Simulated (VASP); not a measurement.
Method: r2SCAN meta-GGA, VASP's PBE PAW potentials (set 64) (plane waves; VASP).

Input for VASP

### POSCAR
```
TiN
1
    0.0000000000     2.1409914642     2.1409914642
    2.1409914642     0.0000000000     2.1409914642
    2.1409914642     2.1409914642     0.0000000000
Ti N
1 1
Direct
  0.0000000000   0.0000000000   0.0000000000
  0.5000000000   0.5000000000   0.5000000000
```

KPOINTS:
```
Automatic mesh
0
Gamma
15 15 15
0 0 0
```

INCAR:
```
# general
SYSTEM   =  TiN
PREC     =  Accurate
ENCUT    =  520
LREAL    =  F
LASPH    =  T

# electronic loop
EDIFF    =  1E-7
NELM     =  100
ALGO     =  Normal
LMAXMIX  =  4
LMIXTAU  =  T

# smearing
ISMEAR   =  1
SIGMA    =  0.1

# functional
METAGGA  =  R2SCAN

# ions
ISIF     =  2

# output
LWAVE    =  F
LCHARG   =  F
```

POTCAR, in this order: Ti_sv N (PBE.64 set). Program: vasp_std.

What VASP printed:

OSZICAR:
```
       N       E                     dE             d eps       ncg     rms          rms(c)
DAV:   1     0.141011012643E+03    0.14101E+03   -0.91792E+03  2880   0.170E+03
DAV:   2    -0.215160559524E+02   -0.16253E+03   -0.15604E+03  3024   0.435E+02
DAV:   3    -0.351296961434E+02   -0.13614E+02   -0.13317E+02  3592   0.123E+02
DAV:   4    -0.358786118520E+02   -0.74892E+00   -0.74025E+00  3988   0.270E+01
DAV:   5    -0.359020818252E+02   -0.23470E-01   -0.23467E-01  3804   0.412E+00    0.185E+01
DAV:   6    -0.254204490340E+02    0.10482E+02   -0.27722E+01  3952   0.852E+01    0.447E+00
DAV:   7    -0.260229625849E+02   -0.60251E+00   -0.23677E+00  3448   0.212E+01    0.405E+00
DAV:   8    -0.259759120486E+02    0.47051E-01   -0.27543E-01  3204   0.697E+00    0.177E+00
DAV:   9    -0.259835655571E+02   -0.76535E-02   -0.10318E-01  3472   0.346E+00    0.729E-01
DAV:  10    -0.259844497600E+02   -0.88420E-03   -0.62755E-02  2912   0.300E+00    0.344E-01
DAV:  11    -0.259998762949E+02   -0.15427E-01   -0.19996E-02  3028   0.165E+00    0.150E-01
DAV:  12    -0.260009178656E+02   -0.10416E-02   -0.63671E-03  4360   0.663E-01    0.117E-01
DAV:  13    -0.260006459273E+02    0.27194E-03   -0.25598E-04  3148   0.175E-01    0.799E-02
DAV:  14    -0.260005958183E+02    0.50109E-04   -0.27760E-04  3204   0.191E-01    0.188E-02
DAV:  15    -0.260005732293E+02    0.22589E-04   -0.13064E-05  3212   0.480E-02    0.793E-03
DAV:  16    -0.260005832894E+02   -0.10060E-04   -0.10553E-05  3792   0.293E-02    0.260E-03
DAV:  17    -0.260005735048E+02    0.97846E-05   -0.96802E-07  2952   0.155E-02    0.377E-03
DAV:  18    -0.260005750919E+02   -0.15871E-05   -0.74551E-07  3764   0.107E-02    0.141E-03
DAV:  19    -0.260005731197E+02    0.19722E-05   -0.62740E-08  1468   0.379E-03    0.733E-04
DAV:  20    -0.260005733164E+02   -0.19665E-06   -0.17609E-08  1468   0.148E-03    0.510E-04
DAV:  21    -0.260005733833E+02   -0.66893E-07   -0.86651E-09  1448   0.120E-03
   1 F= -.26000573E+02 E0= -.26000671E+02  d E =0.293885E-03
```

**OUTCAR**
```
------------------------ aborting loop because EDIFF is reached ----------------------------------------
  FORCE on cell =-STRESS in cart. coord.  units (eV):
  Direction    XX          YY          ZZ          XY          YZ          ZX
  --------------------------------------------------------------------------------------
  Total       -1.0091852     -1.0091852     -1.0091852     -0.0000000     -0.0000000      0.0000000
  in kB      -82.3771289    -82.3771289    -82.3771289     -0.0000000     -0.0000000      0.0000000
  external PRESSURE =     -82.3771289 kB  Pullay stress =       0.0000000 kB
  volume of cell :       19.63
      direct lattice vectors                 reciprocal lattice vectors
     0.000000000  2.140991464  2.140991464    -0.233536662  0.233536662  0.233536662
     2.140991464  0.000000000  2.140991464     0.233536662 -0.233536662  0.233536662
     2.140991464  2.140991464  0.000000000     0.233536662  0.233536662 -0.233536662
 POSITION                                       TOTAL-FORCE (eV/Angst)
 -----------------------------------------------------------------------------------
      0.00000      0.00000      0.00000        -0.000000      0.000000     -0.000000
      2.14099      2.14099      2.14099         0.000000     -0.000000      0.000000
 -----------------------------------------------------------------------------------
    total drift:                                0.000000     -0.000000     -0.000000
  FREE ENERGIE OF THE ION-ELECTRON SYSTEM (eV)
  ---------------------------------------------------
  free  energy   TOTEN  =       -26.0005733833 eV

  energy  without entropy=      -26.0008672681  energy(sigma->0) =      -26.00067134
```
(Selected blocks of OUTCAR.)

The compound is TiN in the rock salt structure. This cell is one point of a volume scan, at 1.03 of the reference volume. The electron count is odd and the run is not spin-polarised, which forces a metal.
